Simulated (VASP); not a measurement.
Computed with RPBE GGA, VASP's PBE PAW potentials (set 64) (plane waves; VASP).

VASP input:

INCAR:
```
SYSTEM = In
PREC = Accurate; ENCUT = 520; LREAL = .FALSE.
LASPH = .TRUE.
EDIFF = 1E-7; NELM = 100; ALGO = Normal
LMAXMIX = 4
ISMEAR = 1; SIGMA = 0.1
GGA = RP
IBRION = 2; NSW = 30; ISIF = 4
EDIFFG = -0.01
LWAVE = .FALSE.; LCHARG = .FALSE.
```

**KPOINTS**
```
Automatic mesh
0
Gamma
15 15 15
0 0 0
```

File POSCAR:
```
In
1
   -1.6518861854     1.6518861854     2.5467246049
    1.6518861854    -1.6518861854     2.5467246049
    1.6518861854     1.6518861854    -2.5467246049
In
1
Direct
  0.0000000000   0.0000000000   0.0000000000
```

POTCAR, in this order: In_d (PBE.64 set). Program: vasp_std.

The run wrote:

### OSZICAR
```
...
DAV:   7    -0.219342558804E+01    0.16605E-02   -0.11599E-02  6712   0.216E+00    0.218E-01
DAV:   8    -0.219353533263E+01   -0.10974E-03   -0.10231E-03  6504   0.573E-01    0.275E-02
DAV:   9    -0.219354876943E+01   -0.13437E-04   -0.31779E-05  6934   0.806E-02    0.131E-02
DAV:  10    -0.219354953276E+01   -0.76333E-06   -0.18097E-06  6352   0.151E-02    0.644E-03
DAV:  11    -0.219354947970E+01    0.53057E-07   -0.40663E-07  6300   0.739E-03
   1 F= -.21935495E+01 E0= -.21936642E+01  d E =-.219355E+01
       N       E                     dE             d eps       ncg     rms          rms(c)
DAV:   1    -0.219372191744E+01   -0.17238E-03   -0.52743E-03  6628   0.796E-01    0.641E-02
DAV:   2    -0.219363972848E+01    0.82189E-04   -0.11805E-04  8396   0.237E-01    0.421E-02
DAV:   3    -0.219358687837E+01    0.52850E-04   -0.58914E-05  7442   0.251E-01    0.109E-02
DAV:   4    -0.219358758009E+01   -0.70172E-06   -0.78645E-06  6266   0.333E-02    0.120E-02
DAV:   5    -0.219358759548E+01   -0.15386E-07   -0.21250E-07  5202   0.642E-03
   2 F= -.21935876E+01 E0= -.21937009E+01  d E =-.381158E-04
       N       E                     dE             d eps       ncg     rms          rms(c)
DAV:   1    -0.219407713761E+01   -0.48956E-03   -0.16124E-02  6600   0.139E+00    0.112E-01
DAV:   2    -0.219382469133E+01    0.25245E-03   -0.36189E-04  8338   0.415E-01    0.741E-02
DAV:   3    -0.219366269766E+01    0.16199E-03   -0.18064E-04  7412   0.442E-01    0.191E-02
DAV:   4    -0.219366478737E+01   -0.20897E-05   -0.24265E-05  6198   0.588E-02    0.209E-02
DAV:   5    -0.219366481370E+01   -0.26333E-07   -0.72404E-07  7946   0.113E-02
   3 F= -.21936648E+01 E0= -.21937763E+01  d E =-.115334E-03
       N       E                     dE             d eps       ncg     rms          rms(c)
DAV:   1    -0.219550012252E+01   -0.18353E-02   -0.64560E-02  6574   0.278E+00    0.226E-01
DAV:   2    -0.219448215694E+01    0.10180E-02   -0.14536E-03  8274   0.823E-01    0.149E-01
DAV:   3    -0.219382942889E+01    0.65273E-03   -0.72293E-04  7350   0.889E-01    0.381E-02
DAV:   4    -0.219383786988E+01   -0.84410E-05   -0.99066E-05  6188   0.118E-01    0.421E-02
DAV:   5    -0.219383791597E+01   -0.46091E-07   -0.28987E-06  8426   0.225E-02    0.260E-02
DAV:   6    -0.219383780566E+01    0.11032E-06   -0.41024E-07  6236   0.153E-02    0.910E-03
DAV:   7    -0.219383781799E+01   -0.12332E-07   -0.28781E-08  3048   0.346E-03
   4 F= -.21938378E+01 E0= -.21939268E+01  d E =-.288338E-03
       N       E                     dE             d eps       ncg     rms          rms(c)
DAV:   1    -0.220079532371E+01   -0.69575E-02   -0.25862E-01  6566   0.557E+00    0.452E-01
DAV:   2    -0.219669320893E+01    0.41021E-02   -0.58251E-03  8266   0.155E+00    0.297E-01
DAV:   3    -0.219405987268E+01    0.26333E-02   -0.28841E-03  7410   0.177E+00    0.776E-02
DAV:   4    -0.219409334867E+01   -0.33476E-04   -0.39320E-04  6198   0.233E-01    0.861E-02
DAV:   5    -0.219409348367E+01   -0.13500E-06   -0.11412E-05  8428   0.437E-02    0.568E-02
DAV:   6    -0.219409284201E+01    0.64166E-06   -0.18259E-06  6208   0.336E-02    0.204E-02
DAV:   7    -0.219409286040E+01   -0.18396E-07   -0.13142E-07  3696   0.730E-03
   5 F= -.21940929E+01 E0= -.21940632E+01  d E =-.543381E-03
       N       E                     dE             d eps       ncg     rms          rms(c)
DAV:   1    -0.222094155627E+01   -0.26849E-01   -0.10405E+00  6520   0.112E+01    0.908E-01
DAV:   2    -0.220476178385E+01    0.16180E-01   -0.23635E-02  7994   0.266E+00    0.597E-01
DAV:   3    -0.219431598357E+01    0.10446E-01   -0.11043E-02  7212   0.312E+00    0.157E-01
DAV:   4    -0.219443719112E+01   -0.12121E-03   -0.14310E-03  6258   0.439E-01    0.173E-01
DAV:   5    -0.219443759545E+01   -0.40433E-06   -0.42515E-05  8316   0.831E-02    0.116E-01
DAV:   6    -0.219443494691E+01    0.26485E-05   -0.66906E-06  6184   0.675E-02    0.398E-02
DAV:   7    -0.219443496847E+01   -0.21561E-07   -0.65376E-07  6894   0.139E-02
   6 F= -.21944350E+01 E0= -.21944239E+01  d E =-.885489E-03
       N       E                     dE             d eps       ncg     rms          rms(c)
DAV:   1    -0.229688770026E+01   -0.10245E+00   -0.42182E+00  6494   0.225E+01    0.183E+00
DAV:   2    -0.223365285668E+01    0.63235E-01   -0.95968E-02  6810   0.461E+00    0.119E+00
DAV:   3    -0.219283994380E+01    0.40813E-01   -0.40323E-02  6886   0.468E+00    0.303E-01
DAV:   4    -0.219317940139E+01   -0.33946E-03   -0.40643E-03  6378   0.741E-01    0.317E-01
DAV:   5    -0.219318023978E+01   -0.83840E-06   -0.12503E-04  8314   0.143E-01    0.194E-01
DAV:   6    -0.219317405438E+01    0.61854E-05   -0.12889E-05  6122   0.981E-02    0.551E-02
DAV:   7    -0.219317419003E+01   -0.13565E-06   -0.15730E-06  6362   0.197E-02    0.264E-02
DAV:   8    -0.219317412220E+01    0.67825E-07   -0.13541E-07  5112   0.132E-02
   7 F= -.21931741E+01 E0= -.21929450E+01  d E =0.375358E-03
       N       E                     dE             d eps       ncg     rms          rms(c)
DAV:   1    -0.260300629799E+01   -0.40983E+00   -0.17443E+01  6494   0.464E+01    0.376E+00
DAV:   2    -0.235725270319E+01    0.24575E+00   -0.42867E-01  6268   0.950E+00    0.242E+00
DAV:   3    -0.219333297966E+01    0.16392E+00   -0.14759E-01  6822   0.637E+00    0.662E-01
DAV:   4    -0.219414439742E+01   -0.81142E-03   -0.97632E-03  7190   0.111E+00    0.658E-01
DAV:   5    -0.219415721741E+01   -0.12820E-04   -0.34340E-04  7656   0.233E-01    0.388E-01
DAV:   6    -0.219414871485E+01    0.85026E-05   -0.30587E-05  6422   0.132E-01    0.403E-02
DAV:   7    -0.219414905694E+01   -0.34209E-06   -0.27887E-06  6552   0.203E-02    0.360E-02
DAV:   8    -0.219414905507E+01    0.18681E-08   -0.31499E-07  6498   0.192E-02
   8 F= -.21941491E+01 E0= -.21940968E+01  d E =-.599575E-03
       N       E                     dE             d eps       ncg     rms          rms(c)
DAV:   1    -0.247110013811E+01   -0.27695E+00   -0.11003E+01  6490   0.365E+01    0.296E+00
DAV:   2    -0.230213372818E+01    0.16897E+00   -0.25075E-01  6230   0.689E+00    0.195E+00
DAV:   3    -0.219416261003E+01    0.10797E+00   -0.11404E-01  6720   0.585E+00    0.564E-01
DAV:   4    -0.219453653666E+01   -0.37393E-03   -0.74230E-03  6930   0.107E+00    0.572E-01
DAV:   5    -0.219453062808E+01    0.59086E-05   -0.24775E-04  7620   0.201E-01    0.398E-01
DAV:   6    -0.219447475692E+01    0.55871E-04   -0.10630E-04  6476   0.301E-01    0.776E-02
DAV:   7    -0.219447490957E+01   -0.15265E-06   -0.89316E-06  8054   0.510E-02    0.294E-02
DAV:   8    -0.219447503553E+01   -0.12596E-06   -0.11109E-06  7552   0.346E-02    0.335E-02
DAV:   9    -0.219447485538E+01    0.18015E-06   -0.32060E-07  6420   0.228E-02    0.233E-03
DAV:  10    -0.219447488005E+01   -0.24664E-07   -0.35499E-08  2892   0.251E-03
   9 F= -.21944749E+01 E0= -.21943506E+01  d E =-.925400E-03
       N       E                     dE             d eps       ncg     rms          rms(c)
DAV:   1    -0.226062019930E+01   -0.66145E-01   -0.26957E+00  6490   0.179E+01    0.147E+00
DAV:   2    -0.222149723003E+01    0.39123E-01   -0.60972E-02  7428   0.390E+00    0.960E-01
DAV:   3    -0.219569396182E+01    0.25803E-01   -0.24610E-02  7022   0.421E+00    0.257E-01
DAV:   4    -0.219593573987E+01   -0.24178E-03   -0.28779E-03  6524   0.626E-01    0.272E-01
DAV:   5    -0.219594073020E+01   -0.49903E-05   -0.82206E-05  8132   0.105E-01    0.245E-01
DAV:   6    -0.219593184951E+01    0.88807E-05   -0.24318E-05  6112   0.150E-01    0.132E-01
DAV:   7    -0.219593184624E+01    0.32744E-08   -0.24183E-06  7286   0.298E-02    0.478E-02
DAV:   8    -0.219593165707E+01    0.18917E-06   -0.15436E-07  4886   0.118E-02    0.209E-02
DAV:   9    -0.219593165556E+01    0.15120E-08   -0.66972E-08  3092   0.759E-03
  10 F= -.21959317E+01 E0= -.21959422E+01  d E =-.238218E-02
```

OUTCAR:
```
------------------------ aborting loop because EDIFF is reached ----------------------------------------
  FORCE on cell =-STRESS in cart. coord.  units (eV):
  Direction    XX          YY          ZZ          XY          YZ          ZX
  --------------------------------------------------------------------------------------
  Total        0.2046448      0.2046448      0.1930309     -0.0000000      0.0000000      0.0000000
  in kB       11.7953040     11.7953040     11.1259019     -0.0000000      0.0000000      0.0000000
  external PRESSURE =      11.5721700 kB  Pullay stress =       0.0000000 kB
  volume of cell :       27.80
      direct lattice vectors                 reciprocal lattice vectors
    -1.735077572  1.735077572  2.308364755     0.000000000  0.288171554  0.216603550
     1.735077572 -1.735077572  2.308364755     0.288171554  0.000000000  0.216603550
     1.735077572  1.735077572 -2.308364755     0.288171554  0.288171554 -0.000000000
 POSITION                                       TOTAL-FORCE (eV/Angst)
 -----------------------------------------------------------------------------------
     -1.73508      1.73508      2.30836        -0.000000      0.000000     -0.000000
 -----------------------------------------------------------------------------------
    total drift:                               -0.000000     -0.000000      0.000000
  FREE ENERGIE OF THE ION-ELECTRON SYSTEM (eV)
  ---------------------------------------------------
  free  energy   TOTEN  =        -2.1959316556 eV

  energy  without entropy=       -2.1959633909  energy(sigma->0) =       -2.19594223

 reached required accuracy - stopping structural energy minimisation
```
(Selected blocks of OUTCAR.)

**CONTCAR**
```
In
   1.00000000000000
    -1.7350775716617670    1.7350775716617706    2.3083647551757558
     1.7350775716617670   -1.7350775716617635    2.3083647551757576
     1.7350775716617670    1.7350775716617635   -2.3083647551757576
  In
     1
Direct
     1.0000000000000000    0.0000000000000000    0.0000000000000000
```

The run starts from In in its bct structure, with c/a above √2 (the fcc value). At fixed volume the relaxation carries c/a past √2 to a lower-energy cell with c/a below it, so the final cell isn't indium's known structure, whose c/a is above √2. The energies along the way differ by only a few meV, on a single k-mesh and smearing, so this run doesn't settle which side of √2 RPBE prefers. This cell is one point of a volume scan, at 0.97 of the reference volume. Symmetry was kept, so distortions that lower it aren't found.
